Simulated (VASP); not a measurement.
OSZICAR of a VASP run on NbC (rock salt):

### OSZICAR
```
       N       E                     dE             d eps       ncg     rms          rms(c)
DAV:   1     0.187128007510E+03    0.18713E+03   -0.10259E+04  2888   0.166E+03
DAV:   2    -0.132977410039E+02   -0.20043E+03   -0.19229E+03  3288   0.588E+02
DAV:   3    -0.253601209060E+02   -0.12062E+02   -0.11482E+02  4336   0.118E+02
DAV:   4    -0.260558397879E+02   -0.69572E+00   -0.68884E+00  4308   0.257E+01
DAV:   5    -0.260849880306E+02   -0.29148E-01   -0.29069E-01  4508   0.484E+00    0.154E+01
DAV:   6    -0.224235347347E+02    0.36615E+01   -0.17206E+01  4692   0.409E+01    0.453E+00
DAV:   7    -0.223592557355E+02    0.64279E-01   -0.47757E-01  4204   0.859E+00    0.307E+00
DAV:   8    -0.223573965877E+02    0.18591E-02   -0.10838E-01  3408   0.308E+00    0.715E-01
DAV:   9    -0.223545080593E+02    0.28885E-02   -0.35672E-02  4672   0.149E+00    0.365E-01
DAV:  10    -0.223543695261E+02    0.13853E-03   -0.19182E-03  3968   0.562E-01    0.156E-01
DAV:  11    -0.223541389680E+02    0.23056E-03   -0.98899E-04  4140   0.239E-01    0.317E-02
DAV:  12    -0.223541411065E+02   -0.21385E-05   -0.30425E-05  3772   0.623E-02    0.240E-02
DAV:  13    -0.223541400198E+02    0.10867E-05   -0.21167E-05  4508   0.612E-02    0.169E-02
DAV:  14    -0.223541395317E+02    0.48813E-06   -0.10422E-06  1900   0.175E-02
   1 F= -.16886305E+02 E0= -.16886337E+02  d E =-.168863E+02
```

### Question
Which electronic solver shows in the log?

### Answer
It is blocked Davidson (ALGO = Normal, or the opening steps of other solvers). The INCAR had ALGO = Normal.

### Question
Can the final energy be trusted as converged?

### Answer
The calculation finished and met its thresholds. It stopped with EDIFF = 1E-6, NELM = 100, NSW = 40 and EDIFFG = -0.02 after 1 ionic step (LDA (Ceperley-Alder, Perdew-Zunger), plane waves, VASP's LDA PAW potentials (set 64)).

The compound is NbC in the rock salt structure. This run relaxes it under an external pressure of 45 GPa (PSTRESS = 450), so F in the last line is an enthalpy: it includes the pV term, which the energies of the electronic steps above it leave out. The electron count is odd and the run is not spin-polarised, which forces a metal.
